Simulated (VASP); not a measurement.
Input:

```
CELL_PARAMETERS angstrom
     -1.58000     1.58000     1.58000
      1.58000    -1.58000     1.58000
      1.58000     1.58000    -1.58000
ATOMIC_POSITIONS crystal
  Mo 0.00000 0.00000 0.00000
```

Method: PBE GGA, VASP's PBE PAW potentials (set 64) (plane waves; VASP). Settings: 480 eV cut-off, 20×20×20 Γ-centred mesh, first-order Methfessel-Paxton smearing of 0.10 eV, potentials Mo_sv.

Each row applies one change to this cell, which was relaxed at other settings and keeps the small stress of the first row; at a fixed cut-off the stress holds a Pulay part, so it need not integrate to ΔE exactly. Stress is in GPa, positive when the cell is compressed.

```csv
change,ΔE (meV/atom),σxx,σyy,σzz,"largest shear component, with its sign (GPa)",largest force (eV/Å)
none,0.0,0.81,0.81,0.81,0.00,0.000
isotropic strain of +0.5 %,1.6,-3.03,-3.03,-3.03,0.00,0.000
isotropic strain of -0.5 %,4.3,4.90,4.90,4.90,0.00,0.000
isotropic strain of +1.0 %,8.7,-6.61,-6.61,-6.61,0.00,0.000
isotropic strain of -1.0 %,14.7,9.27,9.27,9.27,0.00,0.000
isotropic strain of +1.5 %,21.1,-9.95,-9.95,-9.95,0.00,0.000
isotropic strain of -1.5 %,31.4,13.93,13.93,13.93,0.00,0.000
isotropic strain of +2.0 %,?,?,?,?,?,?
isotropic strain of -2.0 %,54.9,18.91,18.91,18.91,0.00,0.000
isotropic strain of +2.5 %,?,?,?,?,?,?
isotropic strain of -2.5 %,85.3,24.22,24.22,24.22,0.00,0.000
isotropic strain of +3.0 %,87.8,-18.60,-18.60,-18.60,0.00,0.000
isotropic strain of -3.0 %,123.2,29.87,29.87,29.87,0.00,0.000
```

Question: Fill in the missing entries.

Answer: 
- isotropic strain of +2.5 %, ΔE (meV/atom): 61.0
- isotropic strain of +2.5 %, σxx: -15.93
- isotropic strain of +2.5 %, σyy: -15.93
- isotropic strain of +2.5 %, σzz: -15.93
- isotropic strain of +2.5 %, largest shear component, with its sign (GPa): 0.00
- isotropic strain of +2.5 %, largest force (eV/Å): 0.000
- isotropic strain of +2.0 %, ΔE (meV/atom): 38.6
- isotropic strain of +2.0 %, σxx: -13.05
- isotropic strain of +2.0 %, σyy: -13.05
- isotropic strain of +2.0 %, σzz: -13.05
- isotropic strain of +2.0 %, largest shear component, with its sign (GPa): 0.00
- isotropic strain of +2.0 %, largest force (eV/Å): 0.000

Failed runs are left out, and for metals the shear rows, which the mesh's noise covers.

The compound is Mo in the bcc structure.
